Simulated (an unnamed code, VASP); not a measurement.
# Cross-check of SnS (honeycomb SnS, 1 layer) between VASP and the unnamed code

One calculation is typed for both programs; each brings its own data sets. How far apart do they land? Of the first pair: The structure shown is the end of the unnamed-code relaxation below.

Calculated with the unnamed code; plane waves, with VASP 6.6.1 beside it; PBE and PBE with D3(BJ).

## 1. Starting point

The cell holds 2 atoms: 1 S and 1 Sn. Its edges and angles: a = 3.750 Å, b = 3.750 Å, c = 18.460 Å, α = 90.0°, β = 90.0°, γ = 120.0°. Vacuum lies along c.

## 2. The unnamed code: relaxation, PBE

The unnamed code runs on its default PAW (the set named soft_2) files.

This run makes the geometry at which the two programs are then compared.

File input.yaml:

```yaml
crystal:
  lattice:
    - [3.75, 0.0, 0.0]
    - [-1.875, 3.2475952642, 0.0]
    - [0.0, 0.0, 18.46]
  atoms:
    - { symbol: S, position: [0.6666666667, 0.3333333333, 0.4604550379] }
    - { symbol: Sn, position: [0.3333333333, 0.6666666667, 0.5395449621] }
kpoints:
  mp_grid: { grid: [12, 12, 1] }
hamiltonian:
  xc: pbe
scf:
  occupations: { method: fermi_dirac, width: 0.05 }
  convergence: { dr2_threshold: 1.0e-08 }
efield:
  axis: 3
  dipole_correction: true
  ramp_position: 0.97
  ramp_width: 0.04
relax:
  f_tol: 0.01
  cell: { fix: [c, alpha, beta] }
output:
  write_potential: true
  write_density: true
  volumetric_format: npy
```

Launch:

```
dft run input.yaml --threads 4 --pin off --max-ram 8192MiB --backend cpu --events-out ev --progress --plain --runs-dir out
```

Numbers of over 12 decimals in the logs are rounded to 6 here.

The log of the run:

```text
Warning: relax.cell: scf.convergence.dr2_threshold = 1e-8 eV is looser than the 2e-10 eV advised for a relaxation that steers and ends on the stress (1e-10 eV for each atom of the cell: 2). What an SCF threshold leaves in a stress goes as its square root, and in the free energy as the threshold itself, and one threshold admits the most on a small cell: [figures from the program's tests cut] Set scf.convergence.dr2_threshold to 2e-10 eV or tighter. The threshold is an SCF's pass mark: one that does not reach it within its budget of iterations ends unconverged, or closes short of it on a stop that the run arms, and scf.convergence.dr2_threshold's page says what that costs each kind of run
Engine: dft, x86_64-unknown-linux-gnu
Pseudopotentials: kind: paw
Pseudopotential: S, paw, valence charge 6, recommended cutoff 420 eV (normal), S.paw
Pseudopotential: Sn, paw, valence charge 14, recommended cutoff 420 eV (normal), Sn.paw
Functional definition: PBE
  parameter kappa = 0.804
  parameter beta = 0.066725
  exchange = pbe_x(kappa = kappa, mu = beta*pi^2/3)
  correlation = pbe_c(beta = beta)
Crystal: 2 atoms, lattice volume = 224.815 Å³
Basis set: ecut = 420 eV, 4393 PW (Γ), exchange–correlation on 54×54×250 points (8 copies of the dense FFT grid, shifted against one another)
Bands: 14, of which v1, the nominal top of the filled ones, is band 10 counted from 1 (9 counted from 0)
Symmetry: 6 space group operations
Space group: P3m1 (ITA 156), of the structure as read, at distance tolerance 6.1e-5 Å
k-points: 19 of 144 (time reversal used)
Non-local potential: S, projectors of the file, l = 0: 2, l = 1: 2, l = 2: 2
Non-local potential: Sn, projectors of the file, l = 0: 2, l = 1: 2, l = 2: 2, l = 3: 2
PAW form: soft (Blöchl's): semilocal exchange-correlation on the pseudo side does not see the compensation charge
PAW one-centre angular grid: S, 110 points (default); XC on 64 Gauss nodes
PAW one-centre angular grid: Sn, 590 points (default); XC on 64 Gauss nodes
Initial density: superposition of atomic densities (neutral atoms: chi_scale 0, normalization atom), corrected by the library's trained network
Initial wavefunctions: pseudopotential atomic-orbital guess
Functional: x = pbe(κ = 0.804, μ = 0.219515), c = pbe(β = 0.066725)
SCF iter   1: F=—  HF=-6926.947724 eV  |F-HF|=—  |Δ(HF+E_count)|=         —  Δρ=1.80e-3  dr2=4.12e-2  ethr=1.77e-3  p=0.109 e·Å  D=8.76e-2 V/Å  ΔV_dip=-1.62 eV  dr2_dipole=9.50e-3  V_vac-E_F(+/−)=3.85/5.47 eV  ⟨swp⟩=7.6  Hψ=1959  notcnv=0
efield: sawtooth ramp at fractional position 0.9700 (set: `efield.ramp_position`, or a place that a band, a saddle search or an elastic batch's reference lends), width 0.0400; the density the first Hamiltonian is built on has a dipole p = 0.109 e·Å; the dipole correction subtracts the counter field D = 8.76e-2 V/Å, which shifts the + side's vacuum level by -1.62 eV against the − side's; the planar-averaged density in the ramp window peaks in size at 6.8e-6 e/Å³
preconditioner: auto → none  [insulator: Δε(μ)=2.328 eV  Ē_g=9.110 eV  σ=0.050 eV  W_gap=1.00  n_scr=10 (ndim 8)  ℏωp=7.8 eV  f_vac=0.697  D(μ)=0.00/eV (n_scr^D=0)  ε∞_Penn≈1.7]
SCF iter   2: F=—  HF=-6926.981382 eV  |F-HF|=—  |Δ(HF+E_count)|=   3.37e-2  Δρ=3.93e-3  dr2=2.43e-1  ethr=2.06e-4  p=0.032 e·Å  D=2.58e-2 V/Å  ΔV_dip=-0.48 eV  dr2_dipole=4.96e-2  V_vac-E_F(+/−)=4.61/5.09 eV  ⟨swp⟩=3.2  Hψ=741  notcnv=0  recentre
SCF iter   3: F=—  HF=-6926.941722 eV  |F-HF|=—  |Δ(HF+E_count)|=   3.97e-2  Δρ=6.07e-4  dr2=2.02e-3  ethr=2.06e-4  p=0.089 e·Å  D=7.16e-2 V/Å  ΔV_dip=-1.32 eV  dr2_dipole=4.81e-4  V_vac-E_F(+/−)=4.12/5.44 eV  ⟨swp⟩=4.6  Hψ=617  notcnv=0
SCF iter   4: F=—  HF=-6926.941991 eV  |F-HF|=—  |Δ(HF+E_count)|=   2.69e-4  Δρ=2.38e-4  dr2=1.81e-4  ethr=1.01e-5  p=0.081 e·Å  D=6.49e-2 V/Å  ΔV_dip=-1.20 eV  dr2_dipole=3.12e-5  V_vac-E_F(+/−)=4.26/5.45 eV  ⟨swp⟩=2.4  Hψ=413  notcnv=0
SCF iter   5: F=—  HF=-6926.942371 eV  |F-HF|=—  |Δ(HF+E_count)|=   3.80e-4  Δρ=9.04e-5  dr2=1.76e-5  ethr=9.03e-7  p=0.078 e·Å  D=6.27e-2 V/Å  ΔV_dip=-1.16 eV  dr2_dipole=4.99e-8  V_vac-E_F(+/−)=4.31/5.46 eV  ⟨swp⟩=2.3  Hψ=425  notcnv=0
SCF iter   6: F=—  HF=-6926.942477 eV  |F-HF|=—  |Δ(HF+E_count)|=   1.06e-4  Δρ=1.59e-5  dr2=7.89e-7  ethr=8.80e-8  p=0.078 e·Å  D=6.24e-2 V/Å  ΔV_dip=-1.15 eV  dr2_dipole=1.19e-9  V_vac-E_F(+/−)=4.32/5.47 eV  ⟨swp⟩=3.7  Hψ=624  notcnv=0
SCF iter   7: F=—  HF=-6926.942472 eV  |F-HF|=—  |Δ(HF+E_count)|=   5.53e-6  Δρ=5.17e-6  dr2=9.11e-8  ethr=3.95e-9  p=0.078 e·Å  D=6.25e-2 V/Å  ΔV_dip=-1.15 eV  dr2_dipole=6.70e-9  V_vac-E_F(+/−)=4.32/5.47 eV  ⟨swp⟩=3.0  Hψ=524  notcnv=0
SCF iter   8: F=-6926.942472 eV  HF=-6926.942472 eV  |F-HF|=9.59e-9  |Δ(HF+E_count)|=   2.58e-8  Δρ=1.31e-6  dr2=9.85e-9  ethr=5.00e-11  p=0.078 e·Å  D=6.25e-2 V/Å  ΔV_dip=-1.15 eV  dr2_dipole=1.56e-9  V_vac-E_F(+/−)=4.32/5.47 eV  ⟨swp⟩=7.1  Hψ=1798  notcnv=0
SCF 1 converged in 8 iterations: F = -6926.942472 eV  dr2 = 9.85e-9
  greatest PAW one-centre occupation: 0.991 electrons in one spin orbital (limit 2), on the Sn atom at site 1 (counted from 0), in its partial waves of l = 2
relax step   1: F+E_penalty+E_count = -6926.94247169 eV  Δ(F+E_penalty+E_count) = +0.000e0 eV  max|allowed force component| = 4.848e-3 eV/Å  Δτ_max = 0.0000 Å  P = +0.030 GPa  Ω = 224.815 Å³  fix = [c, alpha, beta]  reactions: c -0.005 GPa  (8 SCF iters, accepted)
Initial density: handed on by an earlier stage of this run
Initial wavefunctions: pseudopotential atomic-orbital guess (no wavefunctions were taken with the density)
iter 1 solved again at ethr=2.07e-6 eV; its pass at ethr=3.10e-3 eV (dr2=4.14e-4 eV) is discarded
SCF iter   1: F=—  HF=-6926.942533 eV  |F-HF|=—  |Δ(HF+E_count)|=         —  Δρ=3.27e-6  dr2=2.04e-8  ethr=2.07e-6  p=0.078 e·Å  D=6.25e-2 V/Å  ΔV_dip=-1.15 eV  dr2_dipole=8.76e-10  V_vac-E_F(+/−)=4.32/5.47 eV  ⟨swp⟩=3.1  Hψ=2654  notcnv=0
efield: sawtooth ramp at fractional position 0.9700 (set: `efield.ramp_position`, or a place that a band, a saddle search or an elastic batch's reference lends), width 0.0400; the density the first Hamiltonian is built on has a dipole p = 0.078 e·Å; the dipole correction subtracts the counter field D = 6.25e-2 V/Å, which shifts the + side's vacuum level by -1.15 eV against the − side's; the planar-averaged density in the ramp window peaks in size at 5.6e-8 e/Å³
eigensolver tolerance schedule: the retry pair's looser diagonalisation over-reported the residual by 20263.25 of it (diagonalisation noise at an unbounded share of the residual, at the tolerance the schedule requests for it); recorded, not acted on — ethr = c·dr2/N_el stays at c = 1.0e-1
preconditioner: auto → none  [insulator: Δε(μ)=2.328 eV  Ē_g=9.183 eV  σ=0.050 eV  W_gap=1.00  n_scr=10 (ndim 8)  ℏωp=7.8 eV  f_vac=0.697  D(μ)=0.00/eV (n_scr^D=0)  ε∞_Penn≈1.7]
SCF iter   2: F=—  HF=-6926.942472 eV  |F-HF|=—  |Δ(HF+E_count)|=   6.12e-5  Δρ=2.57e-6  dr2=3.43e-8  ethr=1.02e-10  p=0.078 e·Å  D=6.25e-2 V/Å  ΔV_dip=-1.15 eV  dr2_dipole=4.88e-9  V_vac-E_F(+/−)=4.32/5.47 eV  ⟨swp⟩=4.0  Hψ=703  notcnv=0
SCF iter   3: F=—  HF=-6926.942472 eV  |F-HF|=—  |Δ(HF+E_count)|=   2.09e-9  Δρ=1.52e-6  dr2=1.88e-8  ethr=1.02e-10  p=0.078 e·Å  D=6.25e-2 V/Å  ΔV_dip=-1.15 eV  dr2_dipole=4.07e-9  V_vac-E_F(+/−)=4.32/5.47 eV  ⟨swp⟩=3.0  Hψ=456  notcnv=0
SCF iter   4: F=-6926.942472 eV  HF=-6926.942472 eV  |F-HF|=2.15e-9  |Δ(HF+E_count)|=   2.73e-9  Δρ=9.19e-7  dr2=1.45e-9  ethr=5.00e-11  p=0.078 e·Å  D=6.25e-2 V/Å  ΔV_dip=-1.15 eV  dr2_dipole=1.28e-10  V_vac-E_F(+/−)=4.32/5.47 eV  ⟨swp⟩=8.5  Hψ=1816  notcnv=0
SCF 2 converged in 4 iterations: F = -6926.942472 eV  dr2 = 1.45e-9
relax step   2: F+E_penalty+E_count = -6926.94247170 eV  Δ(F+E_penalty+E_count) = -7.504e-9 eV  max|allowed force component| = 4.902e-3 eV/Å  Δτ_max = 0.0000 Å  P = +0.029 GPa  Ω = 224.815 Å³  fix = [c, alpha, beta]  reactions: c -0.005 GPa  stress off target by 4.68e-2 GPa on what of the cell is left free  SCF on the basis re-selected at this cell (its energy is not comparable with the rows above)  (4 SCF iters)
basis re-selected at this cell: Δ(F+E_penalty+E_count) = -7.504e-9 eV, ΔP = -0.000 GPa vs the last step (what re-selecting the basis moved, of the pressure what is left beyond the Pulay correction that the steps carried, after the strain that the cell walked since its last selection, with what the two solves' SCF thresholds leave and, on support functions, any second-order correction that the steps lacked; it is no m [...]
SCF converged after 4 iterations
Free energy (F): -6926.942472 eV
Harris-Foulkes:  -6926.942472 eV  (|F-HF|=2.15e-9)
Internal energy: -6926.942472 eV  (E = F + TS)
E sigma→0 (E₀):  -6926.942472 eV
Fermi energy:    -2.022119 eV
Dipole field:    D = 0.062487 V/Å  (p = 0.077634 e·Å, saw-weighted, corrected)
Work function:   Φ+ = 4.3212 eV   Φ− = 5.4747 eV
Levels:          The Fermi level and band energies are counted from a zero that moves with the ramp; work functions are not
--- Per-component energies (eV) ---
  E_band       = -310.236500
  E_kinetic    = 291.137876
  E_local      = -7552.569500  (includes V_loc(G=0)·N_el)
  E_nonlocal   = -3.755313
  E_hartree    = 3747.823428
  E_xc         = -478.972939
  E_vxc        = -182.225545  (∫ρ·V_xc dr)
  E_paw        = -4735.173928  (= ΣΔE_a)
  E_vpaw       = -357.879072  (= ΣTr[D̂ρ^β])
  E_aug_tail   = 0.000001  (compensation charges beyond the density's cutoff)
  E_efield     = 0.002426  (sawtooth field / dipole correction)
  E_vefield    = -0.590772  (∫n·V_field dr)
  E_ewald      = 1804.565477
  E_smearing   = -0.000000  (= −TS)
  E_closure    = -0.000000  (closes the sum)
  Σ components = -6926.942472   (vs F -6926.942472, Δ=0.00e0)
--- Forces (eV/Å), atoms counted from 1 ---
  atom   1  S      0.00000000     0.00000000     0.00489965
  atom   2  Sn     0.00000000    -0.00000000    -0.00490408
  max |Σ_I F_I| component: 4.43e-6 eV/Å
--- Stress (GPa, compression-positive) ---
        0.046759      -0.000000       0.000000
       -0.000000       0.046759      -0.000000
       -0.000000       0.000000      -0.005062
  P = ⅓ Tr σ = 0.0295 GPa (0.295 kbar)
--- Band table (eV; the first three rows and the last of 19) ---
  k-point 0: bands = [... 6 lower, -8.7802, -3.7015, -3.7015, -3.4854, -0.4644, 2.0269, 2.2357, 2.2357]
  k-point 1: bands = [... 6 lower, -8.7506, -4.1278, -3.7875, -3.4140, -0.1433, 1.8467, 2.1519, 2.2954]
  k-point 2: bands = [... 6 lower, -8.6908, -4.9217, -4.0067, -3.3129, 0.1945, 1.3234, 2.3971, 2.4960]
  k-point 18: bands = [... 6 lower, -9.1696, -6.5123, -5.1546, -3.5916, -0.7237, 0.9861, 2.4330, 5.2477]
--- Relaxed structure (1 steps of the walk, 1 accepted, 1 SCFs on fresh bases) ---
  F+E_penalty+E_count = -6926.94247170 eV   max|allowed force component| = 4.902e-3 eV/Å   (the final SCF, on the basis selected at the relaxed cell)
  cell:  # Å, volume = 224.8148 Å³
    - [3.750000, 0.0, 0.0]
    - [-1.875000, 3.247595, 0.0]
    - [0.0, 0.0, 18.46]
  atoms:
    - { symbol: S, position: [0.666667, 0.333333, 0.4604550379] }
    - { symbol: Sn, position: [0.333333, 0.666667, 0.539545] }
```

Wall time 5 s (4 threads of AMD EPYC 7R13 (Zen 3), shared host); peak memory 0.52 GiB.

In the SCF lines HF is the Harris–Foulkes energy and dr2 the Hartree energy of the density residual, in eV; the loop may stop once dr2 is under the threshold and the program's other checks hold. Hψ counts applications of the Hamiltonian.

## 3. VASP: single point, PBE, cell relaxed in part

The same cell, functional, mesh and smearing now go to VASP, with its own data sets.

Lines of VASP's logs that name or quote its potential files are left out.

File INCAR:

```
SYSTEM = SnS
PREC = Accurate
ENCUT = 500
EDIFF = 1E-06
NELM = 120
ISMEAR = -1
SIGMA = 0.05
LREAL = .FALSE.
ALGO = Normal
GGA = PE
NBANDS = 16
LORBIT = 11
LWAVE = .FALSE.
LCHARG = .FALSE.
ISIF = 2
LDIPOL = .TRUE.
IDIPOL = 3
DIPOL = 0.5 0.5 0.5
LVHAR = .TRUE.
LASPH = .TRUE.
GGA_COMPAT = .FALSE.
EFERMI = MIDGAP
NELMDL = -8
KPAR = 2
```

File POSCAR:

```
SnS
1.0
    3.7500000000      0.0000000000      0.0000000000
   -1.8750000000      3.2475952642      0.0000000000
    0.0000000000      0.0000000000     18.4600000000
S Sn
1 1
Direct
    0.6666666667      0.3333333333      0.4604550379
    0.3333333333      0.6666666667      0.5395449621
```

File KPOINTS:

```
Automatic mesh
0
Gamma
12 12 1
0 0 0
```

Potentials, in the order of the species: S and Sn_d (PBE family, release 64).

Launch:

```
mpirun -np 2 vasp_std
```

The log of the run:

```text
[banner, memory and clock lines left out]
running    2 mpi-ranks, on    1 nodes
 distrk:  each k-point on    1 cores,    2 groups
 distr:  one band on    1 cores,    1 groups

 POSCAR found type information on POSCAR S Sn
 POSCAR found :  2 types and       2 ions
 LDA part: xc-table for (Slater+PW92), standard interpolation
 POSCAR, INCAR and KPOINTS ok, starting setup
 FFT: planning ... GRIDC
 FFT: planning ... GRID_SOFT
 FFT: planning ... GRID
 WAVECAR not read
 entering main loop
       N       E                     dE             d eps       ncg     rms          rms(c)
DAV:   1     0.120316571267E+03    0.12032E+03   -0.88839E+03   696   0.965E+02
DAV:   2     0.552005848165E+01   -0.11480E+03   -0.11218E+03   712   0.218E+02
DAV:   3    -0.863503293074E+01   -0.14155E+02   -0.14074E+02   800   0.847E+01
DAV:   4    -0.902539744785E+01   -0.39036E+00   -0.39022E+00   736   0.174E+01
DAV:   5    -0.903971204929E+01   -0.14315E-01   -0.14314E-01   968   0.326E+00
DAV:   6    -0.904003583087E+01   -0.32378E-03   -0.32378E-03   792   0.398E-01
DAV:   7    -0.904006499894E+01   -0.29168E-04   -0.29168E-04  1016   0.101E-01
DAV:   8    -0.904006513792E+01   -0.13897E-06   -0.13902E-06   640   0.810E-03    0.567E+00
DAV:   9    -0.862856625414E+01    0.41150E+00   -0.19613E+00   976   0.770E+00    0.435E+00
DAV:  10    -0.862313275224E+01    0.54335E-02   -0.19886E-01   688   0.236E+00    0.187E+00
DAV:  11    -0.862252540292E+01    0.60735E-03   -0.25873E-02   824   0.107E+00    0.304E-01
DAV:  12    -0.862211023950E+01    0.41516E-03   -0.37484E-03   856   0.364E-01    0.167E-01
DAV:  13    -0.862210517480E+01    0.50647E-05   -0.89951E-04   776   0.170E-01    0.773E-02
DAV:  14    -0.862210573309E+01   -0.55829E-06   -0.14731E-04   800   0.777E-02    0.196E-02
[...]
DAV:  18    -0.862224451469E+01   -0.29257E-04   -0.28809E-06   512   0.672E-03    0.136E-03
DAV:  19    -0.862225845229E+01   -0.13938E-04   -0.11807E-06   624   0.541E-03    0.198E-03
DAV:  20    -0.862227334132E+01   -0.14889E-04   -0.89935E-07   576   0.262E-03    0.120E-03
DAV:  21    -0.862227708305E+01   -0.37417E-05   -0.38170E-07   576   0.143E-03    0.543E-04
DAV:  22    -0.862228267546E+01   -0.55924E-05   -0.26621E-07   576   0.122E-03    0.312E-04
DAV:  23    -0.862228391209E+01   -0.12366E-05   -0.44407E-08   608   0.743E-04    0.277E-04
DAV:  24    -0.862228509329E+01   -0.11812E-05   -0.62524E-08   536   0.474E-04    0.151E-04
DAV:  25    -0.862228539504E+01   -0.30175E-06   -0.63627E-09   536   0.258E-04
   1 F= -.86222854E+01 E0= -.86222854E+01  d E =-.475204E-10
```

From OUTCAR (step 3):

```text
ion  position               nearest neighbor table
   1  0.667  0.333  0.460-   2 2.61   2 2.61   2 2.61
   2  0.333  0.667  0.540-   1 2.61   1 2.61   1 2.61

  LATTYP: Found a hexagonal cell.
 ALAT       =     3.7500000000
 C/A-ratio  =     4.9226666667

 Subroutine GETGRP returns: Found  6 space group operations
 (whereof  6 operations were pure point group operations)

The static configuration has the point symmetry C_3v.

 Found     19 irreducible k-points:

   k-points           NKPTS =     19   k-points in BZ     NKDIM =     19   number of bands    NBANDS=     16

   dimension x,y,z NGX =    28 NGY =   28 NGZ =  140
   dimension x,y,z NGXF=    56 NGYF=   56 NGZF=  280

   ENCUT  =  500.0 eV  36.75 Ry    6.06 a.u.   6.84  6.84 33.66*2*pi/ulx,y,z

   NELECT =      20.0000    total number of electrons

 k-points in reciprocal lattice and weights: Automatic mesh
   0.00000000  0.00000000  0.00000000       0.007
   0.08333333 -0.00000000  0.00000000       0.042
   0.16666667  0.00000000  0.00000000       0.042
   0.25000000  0.00000000  0.00000000       0.042
   0.33333333 -0.00000000  0.00000000       0.042
   0.41666667 -0.00000000  0.00000000       0.042
   0.50000000  0.00000000  0.00000000       0.021
   0.08333333  0.08333333  0.00000000       0.042
   0.16666667  0.08333333  0.00000000       0.083
[...]
0.33333333  0.25000000  0.00000000       0.083
   0.33333333  0.33333333  0.00000000       0.014

 dipolmoment           0.000000      0.000000     -0.075925 electrons x Angstroem

 average (electrostatic) potential at core
       1 -94.0791       2-109.5290

 E-fermi :  -2.4740

 k-point     1 :       0.0000    0.0000    0.0000
  band No.  band energies     occupation
    ...
      6     -16.2038      2.00000
      7      -9.2130      2.00000
      8      -4.1389      2.00000
      9      -4.1389      2.00000
     10      -3.9111      2.00000
     11      -0.9043      0.00000
     12       1.6102      0.00000
     13       1.8108      0.00000
     14       1.8108      0.00000
     15       2.5306      0.00000
    ...

 k-point     2 :       0.0833   -0.0000    0.0000
  band No.  band energies     occupation
    ...
      6     -16.1399      2.00000
      7      -9.1837      2.00000
      8      -4.5647      2.00000
      9      -4.2249      2.00000
     10      -3.8403      2.00000
     11      -0.5830      0.00000
     12       1.4213      0.00000
     13       1.7346      0.00000
     14       1.8708      0.00000
     15       2.6391      0.00000
    ...

 k-point     3 :       0.1667    0.0000    0.0000
  band No.  band energies     occupation
    ...
      6     -15.9558      2.00000
      7      -9.1249      2.00000
      8      -5.3587      2.00000
      9      -4.4441      2.00000
     10      -3.7385      2.00000
     11      -0.2452      0.00000
     12       0.8993      0.00000
     13       1.9732      0.00000
     14       2.0780      0.00000
     15       2.8994      0.00000
    ...

  Total        0.0341909      0.0341909      0.0052644      0.0000000      0.0000000     -0.0000000
  in kB        0.2436665      0.2436665      0.0375175      0.0000000      0.0000000     -0.0000000
  external PRESSURE =       0.1749502 kB  Pullay stress =       0.0000000 kB

  energy-cutoff  :      500.00
  volume of cell :      224.81
      direct lattice vectors                 reciprocal lattice vectors
     3.750000000  0.000000000  0.000000000     0.266666667  0.153960072  0.000000000
    -1.875000000  3.247595264  0.000000000     0.000000000  0.307920144  0.000000000
     0.000000000  0.000000000 18.460000000     0.000000000  0.000000000  0.054171181

 POSITION                                       TOTAL-FORCE (eV/Angst)
 -----------------------------------------------------------------------------------
      1.87500      1.08253      8.50000         0.000000     -0.000000     -0.013319
     -0.00000      2.16506      9.96000        -0.000000      0.000000      0.013319
 -----------------------------------------------------------------------------------
    total drift:                                0.000000      0.000000      0.000189

  FREE ENERGIE OF THE ION-ELECTRON SYSTEM (eV)
  ---------------------------------------------------
  free  energy   TOTEN  =        -8.6222853950 eV

  energy  without entropy=       -8.6222853950  energy(sigma->0) =       -8.62228540

 vacuum level on the upper side and lower side of the slab         1.879         3.006

 total charge
# of ion       s       p       d       tot
------------------------------------------
    1        1.362   2.315   0.000   3.678
    2        1.299   0.859   9.996  12.154
--------------------------------------------------
tot          2.662   3.174   9.996  15.831

[... 3 further parts left out ...]
```

## 4. Comparison

Known differences besides the potentials themselves: the cutoff is 420 eV in the unnamed code and 500 eV in VASP; the unnamed code's pressure holds a Pulay correction, VASP's none. Total energies have different zeros and are not compared.

Both answers:

| quantity | unnamed code | VASP | difference |
| --- | --- | --- | --- |
| pressure (GPa) | 0.03 | 0.02 | +0.01 |
| gap on the k mesh (eV) | 2.328 | 2.327 | +0.001 |

The largest component of a force difference here is 18 meV/Å. A gap on the mesh is an upper bound, since the band edges may lie between its points. Where the cell holds vacuum, a pressure given here is an average over it and none of the material.

(Part 1 of 2 ends here.)

[Lines on the potential files, build, host, timing and source positions are cut from VASP's logs without a mark.]

[Logs are printed without paths, hosts, clocks, repeated set-up lines and the standing remarks that a program may print on its own settings, such as how far it seeks lower states.]

[Hosts, paths, dates, database ids (printed as entryN), source tags and the programs' standing remarks are cut or masked in the printed files.]

[VASP runs that did not converge can be left out without a line of their own.]
